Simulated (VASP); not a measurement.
These are PBEsol GGA, VASP's PBE PAW potentials (set 64) (plane waves; VASP) values and carry that method's errors.

The input files of a VASP run:

INCAR:
```
SYSTEM = Cd2Hg2S4
PREC = Accurate; ENCUT = 400; LREAL = .FALSE.
LASPH = .TRUE.
EDIFF = 1E-6; NELM = 100; ALGO = Normal
LMAXMIX = 6
ISMEAR = 1; SIGMA = 0.1
GGA = PS
IBRION = 2; NSW = 60; ISIF = 3
EDIFFG = -0.02
LWAVE = .FALSE.; LCHARG = .FALSE.
```

POSCAR:
```
Cd2Hg2S4
1.0
  0.0000000000   2.9305669308   2.9305669308
  2.9305669308   0.0000000000   2.9305669308
 11.7062322356  11.7062322356   0.0160354877
Hg S Cd
2 4 2
Cartesian
 11.6995209451  11.6995209451   0.0227467785
  5.8608486688   5.8608486688   5.8614190550
  1.4665347315   1.4665347315   1.4640321996
  4.4042170788   4.4042170788   1.4569167831
  7.3156548194   7.3156548194   1.4760459728
 10.2270099995  10.2270099995   1.4952577232
  8.7912749362   8.7912749362   5.8615597175
  8.7781266143   8.7781266143   0.0135741778
```

**KPOINTS**
```
Automatic mesh
0
Gamma
8 8 2
0 0 0
```

POTCAR, in this order: Hg S Cd (PBE.64 set). Program: vasp_std.

Unless said otherwise, spin-orbit coupling is left out, though it shifts the bands of the heavy elements here.

Task: Predict the energy per atom (σ→0), volume per atom, band gap (on the k-mesh).

Result: 
The energy per atom (σ→0) comes out as -3.020 eV/atom and the band gap (on the k-mesh) is 0.05 eV. The volume per atom comes out as 25.10 Å^3/atom.

OSZICAR:
```
...
       N       E                     dE             d eps       ncg     rms          rms(c)
DAV:   1    -0.241623392882E+02   -0.68447E-03   -0.13094E-01  1762   0.176E+00    0.189E-01
DAV:   2    -0.241620033047E+02    0.33598E-03   -0.21641E-03  1960   0.324E-01    0.705E-02
DAV:   3    -0.241619313102E+02    0.71994E-04   -0.16349E-04  2024   0.813E-02    0.541E-02
DAV:   4    -0.241619117691E+02    0.19541E-04   -0.33002E-05  1997   0.398E-02    0.150E-02
DAV:   5    -0.241619106880E+02    0.10811E-05   -0.10749E-05  1992   0.225E-02    0.824E-03
DAV:   6    -0.241619110272E+02   -0.33922E-06   -0.11423E-06  1010   0.631E-03
   2 F= -.24161911E+02 E0= -.24161914E+02  d E =-.255861E-03
```

The structure was generated: Cd2Hg2S4 was put into an ordered model structure (R3m), which need not be its known phase. This run relaxes it. Symmetry was kept, so distortions that lower it aren't found. The start is the result of an earlier pass.
